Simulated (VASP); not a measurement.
VASP runs on MoSi₂ (MoSi2 type) share one base input (PBE GGA, plane waves, VASP's PBE PAW potentials (set 64)) and change the settings named in each case.

### POSCAR
```
MoSi2
1
   -1.6420560000     1.6341610000     3.9842860000
    1.6420560000    -1.6341610000     3.9842860000
    1.6420560000     1.6341610000    -3.9842860000
Si Mo
2 1
Direct
  0.6650000000   0.6650000000   0.0000000000
  0.3350000000   0.3350000000   0.0000000000
 -0.0000000000   0.0089420000   0.0089420000
```

**INCAR**
```
EDIFF = 1E-6
ALGO = Normal
LWAVE = .FALSE.
LCHARG = .FALSE.
ISMEAR = 1
LASPH = .TRUE.
ENCUT = 400   ! plane-wave cut-off (eV)
GGA = PE   ! PBE
SIGMA = 0.1
ISIF = 2
PREC = Accurate
SYSTEM = MoSi2
LMAXMIX = 4   ! l cut-off of mixed one-centre charges
NELM = 100
LREAL = .FALSE.   ! projection in real space or not
```

**KPOINTS**
```
Regular mesh
0
gamma
12 12 12
0 0 0
```

POTCAR, in this order: Si Mo_sv (PBE.64 set). Program: vasp_std.

```json
[
 {"change": "base run", "E(σ→0) (eV/atom)": "-7.7322", "pressure (GPa)": "-9.14", "largest force (eV/Å)": "0.215", "−TS (eV)": "-0.0006"},
 {"change": "LDAU = .TRUE., LDAUJ = 0 0, LDAUL = -1 2, LDAUTYPE = 2, LDAUU = 0 1.0", "E(σ→0) (eV/atom)": "-7.3357", "pressure (GPa)": "[?]", "largest force (eV/Å)": "0.216", "−TS (eV)": "-0.0006"},
 {"change": "LDAU = .TRUE., LDAUJ = 0 0, LDAUL = -1 2, LDAUTYPE = 2, LDAUU = 0 2.0", "E(σ→0) (eV/atom)": "-6.9410", "pressure (GPa)": "-8.07", "largest force (eV/Å)": "0.216", "−TS (eV)": "-0.0001"},
 {"change": "LDAU = .TRUE., LDAUJ = 0 0, LDAUL = -1 2, LDAUTYPE = 2, LDAUU = 0 3.0", "E(σ→0) (eV/atom)": "-6.5484", "pressure (GPa)": "-7.49", "largest force (eV/Å)": "0.246", "−TS (eV)": "0.0003"},
 {"change": "LDAU = .TRUE., LDAUJ = 0 0, LDAUL = -1 2, LDAUTYPE = 2, LDAUU = 0 4.0", "E(σ→0) (eV/atom)": "-6.1579", "pressure (GPa)": "-6.85", "largest force (eV/Å)": "0.273", "−TS (eV)": "0.0001"},
 {"change": "LDAU = .TRUE., LDAUJ = 0 0, LDAUL = -1 2, LDAUTYPE = 2, LDAUU = 0 5.0", "E(σ→0) (eV/atom)": "-5.7699", "pressure (GPa)": "-6.17", "largest force (eV/Å)": "0.311", "−TS (eV)": "0.0002"},
 {"change": "LDAU = .TRUE., LDAUJ = 0 0, LDAUL = -1 2, LDAUTYPE = 2, LDAUU = 0 6.0", "E(σ→0) (eV/atom)": "-5.3848", "pressure (GPa)": "-5.40", "largest force (eV/Å)": "0.347", "−TS (eV)": "0.0000"},
 {"change": "LDAU = .TRUE., LDAUJ = 0 0, LDAUL = -1 2, LDAUTYPE = 2, LDAUU = 0 8.0", "E(σ→0) (eV/atom)": "-4.6259", "pressure (GPa)": "-3.57", "largest force (eV/Å)": "0.465", "−TS (eV)": "0.0000"},
 {"change": "LDAU = .TRUE., LDAUJ = 0 0, LDAUL = -1 2, LDAUTYPE = 2, LDAUU = 0 5.0, LMAXMIX = 2", "E(σ→0) (eV/atom)": "-5.7699", "pressure (GPa)": "-6.16", "largest force (eV/Å)": "0.311", "−TS (eV)": "0.0002"}
]
```

Question: Fill in the missing entries.

Answer: 
- LDAU = .TRUE., LDAUJ = 0 0, LDAUL = -1 2, LDAUTYPE = 2, LDAUU = 0 1.0, pressure (GPa): -8.62

Energies of different potentials or functionals have different zeros.  The base run's pressure lies -0.39 GPa from that at 700 eV (Pulay error).

Left out are runs that ran out of time, are held back, or changed the cell or the kind of run, fixed moments of cells without a moment, rows past the twelfth, gaps on odd meshes, pressures of charged cells and columns that move by less than the noise.

The compound is MoSi2 in a distorted MoSi2 type structure: the tetragonal cell is strained to an orthorhombic one and Mo is shifted off its symmetric site (space group Imm2 instead of I4/mmm). Nothing was relaxed, so forces and stress remain, in part from this distortion.
